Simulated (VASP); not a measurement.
# Lattice of NiO across functionals and dispersion corrections, part 4 of 6

Aim: relax NiO at several levels and hold each cell against experiment. The start is a cell from a database of measured crystal structures.

VASP 6.6.1, plane waves and PAW; the level of theory is named at each step.

So far. Step 4 (Magnetic order: antiferromagnetic, q = (1/2, 1/2, 0)): The energy lies +12.2 meV an atom from the first pattern. The run ends antiferromagnetic with a largest moment of 1.72 μB, and the mesh shows a gap of 0.78 eV. Step 5 (The orders side by side): The session goes on in the lowest magnetic state found: antiferromagnetic, q = (0, 0, 1/2). The next one lies 84.8 meV an atom higher. The search used LDA + U; the runs below name their own level.

### 6. Relaxation with LDA

This step: LDA, spin-polarised from an antiferromagnetic start; plane waves and PAW (Ni, O) (VASP 6.6.1).

The start need not lie at this functional's minimum. ISIF = 3 frees volume, shape and positions, and EDIFFG sets the threshold on forces and stress at which the search stops.

The input, INCAR:

```
SYSTEM = NiO
PREC = Accurate
ENCUT = 560
EDIFF = 1E-06
NELM = 100
ISMEAR = -1
SIGMA = 0.05
LREAL = .FALSE.
ALGO = Normal
GGA = CA
NBANDS = 24
ISPIN = 2
MAGMOM = 1.56 -1.56 0 0
LASPH = .TRUE.
LMAXMIX = 4
LORBIT = 11
LWAVE = .FALSE.
LCHARG = .FALSE.
KPAR = 4
IBRION = 2
NSW = 60
ISIF = 3
EDIFFG = -0.01
```

The input, POSCAR:

```
NiO
1.0
    0.0000000000      2.0859016414      2.0859016414
    2.0859016414      0.0000000000      2.0859016414
    4.1718032828      4.1718032828      0.0000000000
Ni O
2 2
Direct
    0.0000000000      0.0000000000      0.0000000000
    0.0000000000      0.0000000000      0.5000000000
    0.5000000000      0.5000000000      0.2500000000
    0.5000000000      0.5000000000      0.7500000000
```

The input, KPOINTS:

```
Automatic mesh
0
Gamma
11 11 11
0 0 0
```

Potentials, in the order of the species: Ni and O (PBE family, release 64).

Launch:

```bash
$ mpirun -np 4 vasp_std
```

The log of the run:

```text
[... set-up lines as in an earlier step ...]
 entering main loop
       N       E                     dE             d eps       ncg     rms          rms(c)
DAV:   1     0.246790233608E+03    0.24679E+03   -0.15936E+04 14488   0.186E+03
DAV:   2    -0.750296613429E+01   -0.25429E+03   -0.23127E+03 14824   0.372E+02
DAV:   3    -0.309744885577E+02   -0.23472E+02   -0.22412E+02 16528   0.127E+02
DAV:   4    -0.314315030312E+02   -0.45701E+00   -0.45598E+00 15656   0.182E+01
DAV:   5    -0.314433187811E+02   -0.11816E-01   -0.11815E-01 17576   0.280E+00    0.202E+01
DAV:   6    -0.293488661606E+02    0.20945E+01   -0.26959E+01 18272   0.957E+01    0.235E+01
DAV:   7    -0.269644219528E+02    0.23844E+01   -0.63987E+00 15480   0.770E+01    0.844E+00
DAV:   8    -0.269963027200E+02   -0.31881E-01   -0.13450E+00 16280   0.963E+00    0.492E+00
DAV:   9    -0.269552231045E+02    0.41080E-01   -0.41629E-02 22848   0.537E+00    0.117E+00
DAV:  10    -0.269588984636E+02   -0.36754E-02   -0.25992E-02 18176   0.245E+00    0.506E-01
DAV:  11    -0.269580376799E+02    0.86078E-03   -0.32273E-03 20728   0.140E+00    0.117E-01
DAV:  12    -0.269581545107E+02   -0.11683E-03   -0.12137E-03 20696   0.396E-01    0.571E-02
DAV:  13    -0.269581487618E+02    0.57489E-05   -0.52394E-05 18624   0.774E-02    0.296E-02
DAV:  14    -0.269581485017E+02    0.26012E-06   -0.16451E-05 20816   0.491E-02    0.913E-03
DAV:  15    -0.269581478390E+02    0.66276E-06   -0.17437E-06  9024   0.220E-02
   1 F= -.26958148E+02 E0= -.26957735E+02  d E =-.269581E+02  mag=    -0.0000
 curvature:   0.00 expect dE= 0.000E+00 dE for cont linesearch  0.000E+00
 trial: gam= 0.00000 g(F)=  0.298E-58 g(S)=  0.520E+00 ort = 0.000E+00 (trialstep = 0.100E+01)
 search vector abs. value=  0.520E+00
 bond charge predicted
       N       E                     dE             d eps       ncg     rms          rms(c)
DAV:   1    -0.327265944968E+02   -0.57684E+01   -0.88365E+01 15200   0.123E+02    0.193E+01
DAV:   2    -0.278491020898E+02    0.48775E+01   -0.18662E+01 17584   0.737E+01    0.104E+01
DAV:   3    -0.272932162858E+02    0.55589E+00   -0.24187E+00 18824   0.391E+01    0.682E+00
DAV:   4    -0.270787344853E+02    0.21448E+00   -0.49043E-01 18864   0.122E+01    0.221E+00
DAV:   5    -0.270232985991E+02    0.55436E-01   -0.62408E-02 23240   0.458E+00    0.126E+00
DAV:   6    -0.270085507183E+02    0.14748E-01   -0.28807E-02 16048   0.162E+00    0.444E-01
DAV:   7    -0.270072947034E+02    0.12560E-02   -0.28485E-03 17808   0.104E+00    0.163E-01
DAV:   8    -0.270073971965E+02   -0.10249E-03   -0.10967E-03 14640   0.275E-01    0.988E-02
DAV:   9    -0.270074005608E+02   -0.33643E-05   -0.33967E-05 17976   0.645E-02    0.392E-02
DAV:  10    -0.270073915572E+02    0.90037E-05   -0.18731E-05 17896   0.418E-02    0.892E-03
DAV:  11    -0.270073916683E+02   -0.11113E-06   -0.22154E-06 11248   0.190E-02
   2 F= -.27007392E+02 E0= -.27007113E+02  d E =-.492438E-01  mag=    -0.0000
[...]
3 F= -.27112318E+02 E0= -.27112036E+02  d E =-.154170E+00  mag=     0.0000
[...]
4 F= -.27112317E+02 E0= -.27112035E+02  d E =-.154169E+00  mag=     0.0000
[...]
5 F= -.27112692E+02 E0= -.27112416E+02  d E =-.375199E-03  mag=    -0.0000
 ZBRENT: can't locate minimum, use default step
 trial-energy change:   -0.000375  1 .order   -0.000377   -0.000425   -0.000328
 step:   3.6599(harm=  3.9939)  dis= 0.00000  next Energy=   -27.113245 (dE=-0.928E-03)
 bond charge predicted
       N       E                     dE             d eps       ncg     rms          rms(c)
DAV:   1    -0.271188165173E+02   -0.61244E-02   -0.29559E-01 14480   0.417E+00    0.632E-01
DAV:   2    -0.271146769230E+02    0.41396E-02   -0.40789E-03 18016   0.113E+00    0.347E-01
DAV:   3    -0.271132657358E+02    0.14112E-02   -0.85424E-04 21392   0.706E-01    0.116E-01
DAV:   4    -0.271132367929E+02    0.28943E-04   -0.17895E-04 20632   0.261E-01    0.502E-02
DAV:   5    -0.271132182115E+02    0.18581E-04   -0.10147E-05 19296   0.636E-02    0.235E-02
DAV:   6    -0.271132160077E+02    0.22039E-05   -0.43626E-06 13872   0.286E-02    0.825E-03
DAV:   7    -0.271132161222E+02   -0.11452E-06   -0.37104E-07  7248   0.726E-03
   6 F= -.27113216E+02 E0= -.27112956E+02  d E =-.899411E-03  mag=    -0.0000
 curvature:  -2.00 expect dE=-0.107E-03 dE for cont linesearch -0.276E-05
 trial: gam=-0.05537 g(F)=  0.269E-58 g(S)=  0.535E-04 ort = 0.255E-04 (trialstep = 0.146E+01)
 search vector abs. value=  0.521E-04
 reached required accuracy - stopping structural energy minimisation
```

Wall time 5.7 min (4 MPI ranks of AMD EPYC 7R43, shared host); peak memory 1.1 GiB; 20 min of CPU time.

OUTCAR, selected parts (step 6):

```text
   k-points           NKPTS =    146   k-points in BZ     NKDIM =    146   number of bands    NBANDS=     24

   ENCUT  =  560.0 eV  41.16 Ry    6.42 a.u.   5.69  5.69 11.38*2*pi/ulx,y,z

   NELECT =      32.0000    total number of electrons

 E-fermi :   8.6514

 spin component 1
 k-point     1 :       0.0000    0.0000    0.0000
  band No.  band energies     occupation
    ...
     12       6.6454      1.00000
     13       6.6454      1.00000
     14       7.6301      1.00000
     15       7.6301      1.00000
     16       8.0357      1.00000
     17      10.2456      0.00000
     18      10.2456      0.00000
     19      10.9357      0.00000
     20      14.4040      0.00000
     21      19.7194      0.00000
    ...

 k-point     2 :       0.0909    0.0000    0.0000
  band No.  band energies     occupation
    ...
     12       7.0866      1.00000
     13       7.1656      1.00000
     14       7.5751      1.00000
     15       7.7100      1.00000
     16       8.0084      1.00000
     17       9.9821      0.00000
     18      10.0387      0.00000
     19      11.4909      0.00000
     20      14.9668      0.00000
     21      19.5822      0.00000
    ...

  Total        0.0379385      0.0379385      0.0379385     -0.0044808      0.0044808      0.0044808
  in kB        1.8137214      1.8137214      1.8137214     -0.2142143      0.2142143      0.2142143
  external PRESSURE =       1.8137214 kB  Pullay stress =       0.0000000 kB

 POSITION                                       TOTAL-FORCE (eV/Angst)
 -----------------------------------------------------------------------------------
      2.03944     -0.00000      2.03944         0.000000      0.000000      0.000000
      2.02272      2.02272      0.01672         0.000000      0.000000      0.000000
      2.03108      2.03108      2.04780        -0.000000     -0.000000     -0.000000
      4.05381      4.05381      2.06451        -0.000000     -0.000000     -0.000000
 -----------------------------------------------------------------------------------
    total drift:                                0.000000     -0.000000     -0.000000

  FREE ENERGIE OF THE ION-ELECTRON SYSTEM (eV)
  ---------------------------------------------------
  free  energy   TOTEN  =       -27.1132161222 eV

  energy  without entropy=      -27.1126950089  energy(sigma->0) =      -27.11295557

 reached required accuracy - stopping structural energy minimisation

 magnetization (x)
# of ion       s       p       d       tot
------------------------------------------
    1       -0.011  -0.013   1.107   1.083
    2        0.011   0.013  -1.107  -1.083
    3        0.000   0.000   0.000   0.000
    4        0.000   0.000   0.000   0.000
--------------------------------------------------
tot          0.000   0.000   0.000   0.000

[... 4 parts as in an earlier step ...]

[... 11 further parts left out ...]
```

The magnetic order is the lowest of the few collinear ones that converged above; longer or canted patterns were not tried. The cell is doubled for it, so bands and modes from the zone boundary of the chemical cell fold onto Γ and the labels are those of the larger cell. The run keeps the 12 symmetry operations of its start, so it cannot find a distortion of lower symmetry.

Relaxation path:

```
step  energy less that of the first step (eV)  largest force (eV/Å)  pressure (GPa)  volume (Å³)
   1                                   0.0000                0.0000          -16.72        36.30
   2                                  -0.0492                0.0000           17.88        31.55
   3                                  -0.1542                0.0000           -0.20        33.57
   4                                  -0.1542                0.0000            0.20        33.52
   5                                  -0.1545                0.0000            0.20        33.52
   6                                  -0.1551                0.0000            0.18        33.51
```

```
     cell as run  before  after  change
           a (Å)   2.950  2.884  -2.2 %
           b (Å)   2.950  2.884  -2.2 %
           c (Å)   5.900  5.721  -3.0 %
           α (°)   60.00  59.73  -0.5 %
           β (°)   60.00  59.73  -0.5 %
volume (Å³/atom)    9.08   8.38  -7.7 %
```

Final coordinates:

```xyz
4
Lattice="0.0000 2.0394 2.0394 2.0394 0.0000 2.0394 4.0454 4.0454 0.0334" Properties=species:S:1:pos:R:3 pbc="T T T"
Ni    0.0000    0.0000    0.0000
Ni    2.0227    2.0227    0.0167
O     2.0311    2.0311    2.0478
O     4.0538    4.0538    2.0645
```

This step gave:

| Property | Result |
| --- | --- |
| irreducible k-points | 146 |
| symmetry operations | 12 |
| free energy (TOTEN) | -27.11 eV |
| energy at zero smearing | -27.11 eV |
| Fermi energy | 8.651 eV |
| pressure | 0.1814 GPa |
| valence top at k | -0.1818, 0, 0.1818 |
| conduction bottom at k | -0.1818, -0.1818, 0.09091 |
| least direct gap at k | 0.2727, 0.2727, 0 |
| SCF cycles over all ionic steps | 56 |
| gap on the k-mesh | 0.4082 eV |
| least direct gap on the k-mesh | 0.7286 eV |

Spin moment in the PAW sphere by atom:

```
atom  spin moment in the PAW sphere (μB)
 Ni1                                1.08
 Ni2                               -1.08
  O3                                0.00
  O4                                0.00
```

It ends with forces that vanish by symmetry and a pressure of 0.18 GPa. The volume lies -7.7 % from that of the database's start, which holds the thermal and zero-point expansion of its experiment. LDA is known to overbind. The cube of equal volume has a = 4.062 Å. The largest moment is 1.08 μB.

### 7. Relaxation with PBEsol

This step: PBEsol, spin-polarised from an antiferromagnetic start; plane waves and PAW (Ni, O) (VASP 6.6.1).

PBEsol restores the gradient expansion of exchange and is tuned for the cells of solids.

INCAR, as its differences from that of step 6:

```diff
@@ -9,3 +9,3 @@
 ALGO = Normal
-GGA = CA
+GGA = PS
 NBANDS = 24
```

POSCAR is that of step 6.

KPOINTS is that of step 6.

Launch:

```bash
$ mpirun -np 4 vasp_std
```

The log of the run:

```text
[banner, memory and clock lines left out]
running    4 mpi-ranks, on    1 nodes
 distrk:  each k-point on    1 cores,    4 groups
 distr:  one band on    1 cores,    1 groups

 POSCAR found type information on POSCAR NiO
 POSCAR found :  2 types and       4 ions
 [... a notice as in an earlier step ...]

 LDA part: xc-table for (Slater+PW92), standard interpolation
 POSCAR, INCAR and KPOINTS ok, starting setup
 FFT: planning ... GRIDC
 FFT: planning ... GRID_SOFT
 FFT: planning ... GRID
 WAVECAR not read
 entering main loop
       N       E                     dE             d eps       ncg     rms          rms(c)
DAV:   1     0.248614705837E+03    0.24861E+03   -0.15956E+04 14504   0.186E+03
DAV:   2    -0.559632301284E+01   -0.25421E+03   -0.23102E+03 14808   0.372E+02
DAV:   3    -0.290007362683E+02   -0.23404E+02   -0.22365E+02 16520   0.127E+02
DAV:   4    -0.294514670515E+02   -0.45073E+00   -0.44982E+00 15616   0.181E+01
DAV:   5    -0.294630387917E+02   -0.11572E-01   -0.11571E-01 17496   0.277E+00    0.203E+01
DAV:   6    -0.272187571636E+02    0.22443E+01   -0.26653E+01 18704   0.952E+01    0.231E+01
DAV:   7    -0.252391452104E+02    0.19796E+01   -0.57636E+00 16016   0.738E+01    0.908E+00
DAV:   8    -0.253145795688E+02   -0.75434E-01   -0.12279E+00 16976   0.938E+00    0.557E+00
DAV:   9    -0.252650446412E+02    0.49535E-01   -0.50457E-02 21320   0.671E+00    0.130E+00
DAV:  10    -0.252756996284E+02   -0.10655E-01   -0.32891E-02 20576   0.274E+00    0.587E-01
DAV:  11    -0.252746983868E+02    0.10012E-02   -0.42526E-03 20144   0.194E+00    0.959E-02
DAV:  12    -0.252748986290E+02   -0.20024E-03   -0.18637E-03 17360   0.378E-01    0.640E-02
DAV:  13    -0.252748838253E+02    0.14804E-04   -0.59809E-05 18632   0.824E-02    0.296E-02
DAV:  14    -0.252748870490E+02   -0.32237E-05   -0.24991E-05 19480   0.468E-02    0.157E-02
DAV:  15    -0.252748854468E+02    0.16022E-05   -0.53915E-06 17136   0.341E-02    0.598E-03
DAV:  16    -0.252748855719E+02   -0.12508E-06   -0.14925E-06  9016   0.195E-02
   1 F= -.25274886E+02 E0= -.25274859E+02  d E =-.252749E+02  mag=    -0.0000
 curvature:   0.00 expect dE= 0.000E+00 dE for cont linesearch  0.000E+00
 trial: gam= 0.00000 g(F)=  0.155E-58 g(S)=  0.113E+00 ort = 0.000E+00 (trialstep = 0.100E+01)
 search vector abs. value=  0.113E+00
 bond charge predicted
       N       E                     dE             d eps       ncg     rms          rms(c)
DAV:   1    -0.264770613568E+02   -0.12022E+01   -0.19070E+01 15440   0.585E+01    0.842E+00
DAV:   2    -0.254454806350E+02    0.10316E+01   -0.36897E+00 17104   0.342E+01    0.518E+00
DAV:   3    -0.253363565556E+02    0.10912E+00   -0.38916E-01 19120   0.155E+01    0.307E+00
DAV:   4    -0.253040887363E+02    0.32268E-01   -0.91136E-02 18824   0.514E+00    0.101E+00
DAV:   5    -0.252943286221E+02    0.97601E-02   -0.14470E-02 23192   0.216E+00    0.565E-01
DAV:   6    -0.252919046295E+02    0.24240E-02   -0.73704E-03 15608   0.113E+00    0.190E-01
DAV:   7    -0.252917199954E+02    0.18463E-03   -0.74387E-04 19984   0.348E-01    0.866E-02
DAV:   8    -0.252917393818E+02   -0.19386E-04   -0.13413E-04 16232   0.131E-01    0.352E-02
DAV:   9    -0.252917400574E+02   -0.67567E-06   -0.11152E-05 16264   0.390E-02    0.105E-02
DAV:  10    -0.252917387011E+02    0.13563E-05   -0.41323E-06 14376   0.178E-02    0.288E-03
DAV:  11    -0.252917388439E+02   -0.14280E-06   -0.25264E-07  7240   0.584E-03
   2 F= -.25291739E+02 E0= -.25291722E+02  d E =-.168533E-01  mag=     0.0000
[...]
3 F= -.25309015E+02 E0= -.25308995E+02  d E =-.341297E-01  mag=     0.0000
[...]
4 F= -.25309005E+02 E0= -.25308985E+02  d E =-.341198E-01  mag=     0.0000
[...]
5 F= -.25309253E+02 E0= -.25309234E+02  d E =-.247906E-03  mag=     0.0000
 trial-energy change:   -0.000248  1 .order   -0.000249   -0.000286   -0.000212
 step:   3.5883(harm=  3.5883)  dis= 0.00000  next Energy=   -25.309562 (dE=-0.556E-03)
 bond charge predicted
       N       E                     dE             d eps       ncg     rms          rms(c)
DAV:   1    -0.253128155457E+02   -0.35623E-02   -0.18634E-01 14480   0.332E+00    0.495E-01
DAV:   2    -0.253104366002E+02    0.23789E-02   -0.25019E-03 18264   0.892E-01    0.281E-01
DAV:   3    -0.253095621439E+02    0.87446E-03   -0.59740E-04 21344   0.634E-01    0.111E-01
DAV:   4    -0.253095702262E+02   -0.80824E-05   -0.14037E-04 20952   0.222E-01    0.417E-02
DAV:   5    -0.253095510098E+02    0.19216E-04   -0.75520E-06 18680   0.792E-02    0.198E-02
DAV:   6    -0.253095499228E+02    0.10870E-05   -0.43510E-06 15600   0.311E-02    0.710E-03
DAV:   7    -0.253095504056E+02   -0.48276E-06   -0.47424E-07  7320   0.110E-02
   6 F= -.25309550E+02 E0= -.25309532E+02  d E =-.545051E-03  mag=    -0.0000
 curvature:  -1.82 expect dE=-0.402E-04 dE for cont linesearch -0.453E-06
 trial: gam= 0.02037 g(F)=  0.399E-58 g(S)=  0.221E-04 ort =-0.885E-05 (trialstep = 0.145E+01)
 search vector abs. value=  0.218E-04
 reached required accuracy - stopping structural energy minimisation
```

It took 6 min on 4 MPI ranks; peak memory 1.2 GiB; 21 min of CPU time.

From OUTCAR (step 7):

```text
   NELECT =      32.0000    total number of electrons

 E-fermi :   8.3256

 spin component 1
 k-point     1 :       0.0000    0.0000    0.0000
  band No.  band energies     occupation
    ...
     12       6.2686      1.00000
     13       6.2687      1.00000
     14       7.2644      1.00000
     15       7.2644      1.00000
     16       7.6066      1.00000
     17       9.9075      0.00000
     18       9.9076      0.00000
     19      10.2079      0.00000
     20      13.8993      0.00000
     21      18.9929      0.00000
    ...

 k-point     2 :       0.0909    0.0000    0.0000
  band No.  band energies     occupation
    ...
     12       6.6498      1.00000
     13       6.7509      1.00000
     14       7.2387      1.00000
     15       7.3622      1.00000
     16       7.5857      1.00000
     17       9.6639      0.00000
     18       9.7294      0.00000
     19      10.7893      0.00000
     20      14.4502      0.00000
     21      18.8653      0.00000
    ...

  Total        0.0245548      0.0245548      0.0245548      0.0018406     -0.0018406     -0.0018406
  in kB        1.1265333      1.1265333      1.1265333      0.0844429     -0.0844429     -0.0844429
  external PRESSURE =       1.1265333 kB  Pullay stress =       0.0000000 kB

 POSITION                                       TOTAL-FORCE (eV/Angst)
 -----------------------------------------------------------------------------------
      4.10444      4.10444      0.02768         0.000000      0.000000      0.000000
      2.05222      2.05222      0.01384        -0.000000     -0.000000      0.000000
      2.05914      2.05914      2.07298         0.000000     -0.000000     -0.000000
      4.11136      4.11136      2.08682         0.000000      0.000000     -0.000000
 -----------------------------------------------------------------------------------
    total drift:                                0.000000      0.000000     -0.000000

  FREE ENERGIE OF THE ION-ELECTRON SYSTEM (eV)
  ---------------------------------------------------
  free  energy   TOTEN  =       -25.3095504056 eV

  energy  without entropy=      -25.3095136112  energy(sigma->0) =      -25.30953201

 magnetization (x)
# of ion       s       p       d       tot
------------------------------------------
    1       -0.011  -0.015   1.288   1.263
    2        0.011   0.015  -1.288  -1.263
    3        0.000   0.000   0.000   0.000
    4        0.000   0.000   0.000   0.000
--------------------------------------------------
tot          0.000   0.000  -0.000  -0.000

[... 8 parts as in an earlier step ...]

[... 10 further parts left out ...]
```

The PAW data sets were made with PBE, which is usual practice but a small mismatch for other functionals.

Relaxation path:

```
step  energy less that of the first step (eV)  largest force (eV/Å)  pressure (GPa)  volume (Å³)
   1                                   0.0000                0.0000           -7.78        36.30
   2                                  -0.0169                0.0000            6.28        34.04
   3                                  -0.0341                0.0000           -0.12        34.95
   4                                  -0.0341                0.0000            0.12        34.92
   5                                  -0.0344                0.0000            0.17        34.92
   6                                  -0.0347                0.0000            0.11        34.92
```

```
     cell as run  before  after  change
           a (Å)   2.950  2.922  -1.0 %
           b (Å)   2.950  2.922  -1.0 %
           c (Å)   5.900  5.805  -1.6 %
           α (°)   60.00  59.78  -0.4 %
           β (°)   60.00  59.78  -0.4 %
volume (Å³/atom)    9.08   8.73  -3.8 %
```

The relaxed structure:

```
Ni O
1.0
     0.00000    2.06606    2.06606
     2.06606    0.00000    2.06606
     4.10444    4.10444    0.02768
Ni O
2 2
Direct
  0.00000 0.00000 0.00000
  0.00000 0.00000 0.50000
  0.50000 0.50000 0.25000
  0.50000 0.50000 0.75000
```

Numbers from this step:

```yaml
free_energy_toten: -25.31 eV
fermi_energy: 8.326 eV
pressure: 0.1127 GPa
scf_cycles_over_all_ionic_steps: 55
gap_on_the_k_mesh: 0.7527 eV
least_direct_gap_on_the_k_mesh: 0.9504 eV
```

Spin moment in the PAW sphere by atom:

```
atom  spin moment in the PAW sphere (μB)
 Ni1                                1.26
 Ni2                               -1.26
  O3                                0.00
  O4                                0.00
```

It ends at 8.731 Å³/atom, -3.8 % from the start, with 0.11 GPa left. The cube of equal volume has a = 4.118 Å. The largest moment is 1.26 μB.

[end of part 4 of 6]

[Lines on the potential files, build, host, timing and source positions are cut from VASP's logs without a mark.]

[Logs are printed without paths, hosts, clocks, repeated set-up lines and the standing remarks that a program may print on its own settings, such as how far it seeks lower states.]

[Hosts, paths, dates, database ids (printed as entryN), source tags and the programs' standing remarks are cut or masked in the printed files.]

[A measured line is paired with the nearest computed mode of its activity, which favours agreement.]

[In band tables of VASP the shares of atoms and orbitals are scaled to a sum of 1 inside the atoms' spheres.]
